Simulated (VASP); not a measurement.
A convergence study with VASP on HgTe (zinc blende): a few settings are varied, all else stays as given below, so the limit is that of these other settings. The cell's lengths are 1 % over those of the tabulated start and one atom is moved, so it is off equilibrium.

```yaml
crystal:
  lattice:
    - [0.00000, 3.26230, 3.26230]
    - [3.26230, 0.00000, 3.26230]
    - [3.26230, 3.26230, 0.00000]
  atoms:
    - { symbol: Hg, position: [0.00000, 0.00000, 0.00000] }
    - { symbol: Te, position: [0.24071, 0.25929, 0.25929] }
```

These are LDA (Ceperley-Alder, Perdew-Zunger), VASP's LDA PAW potentials (set 64) (plane waves; VASP 6.6.1) values and carry that method's errors. The last row used: 900 eV cut-off, 6×6×6 Γ-centred mesh, Gaussian smearing of 0.050 eV, potentials Hg Te_GW.

Energies of different potentials or hybrids have different zeros.

```csv
setting,E (eV/atom),pressure (GPa),largest force (eV/Å),plane waves
"ENCUT = 300, POTCAR Hg Te",-2.5037,-1.69,0.199,869
"ENCUT = 400, POTCAR Hg Te",-2.5039,-1.44,0.199,1283
"ENCUT = 520, POTCAR Hg Te",-2.5039,-1.43,0.199,1893
"ENCUT = 700, POTCAR Hg Te",-2.5039,-1.40,0.199,2954
"ENCUT = 900, POTCAR Hg Te",-2.5039,-1.40,0.199,4279
"ENCUT = 300, POTCAR Hg Te_GW",?,?,0.197,869
"ENCUT = 400, POTCAR Hg Te_GW",-2.5093,-1.51,0.197,1283
"ENCUT = 520, POTCAR Hg Te_GW",-2.5093,-1.51,0.197,1893
"ENCUT = 700, POTCAR Hg Te_GW",-2.5093,-1.47,0.197,2954
"ENCUT = 900, POTCAR Hg Te_GW",?,-1.47,0.197,4279
```

**Question.** Complete the blanks.

**Answer.** 
- ENCUT = 900, POTCAR Hg Te_GW, E (eV/atom): -2.5095
- ENCUT = 300, POTCAR Hg Te_GW, E (eV/atom): -2.5091
- ENCUT = 300, POTCAR Hg Te_GW, pressure (GPa): -1.76

Left out are rungs that failed or repeat a setting and relaxations that didn't move; long series are thinned to 24 rows.

The compound is HgTe in the zinc blende structure. The cell was not relaxed at this level, it is distorted from the ideal structure.
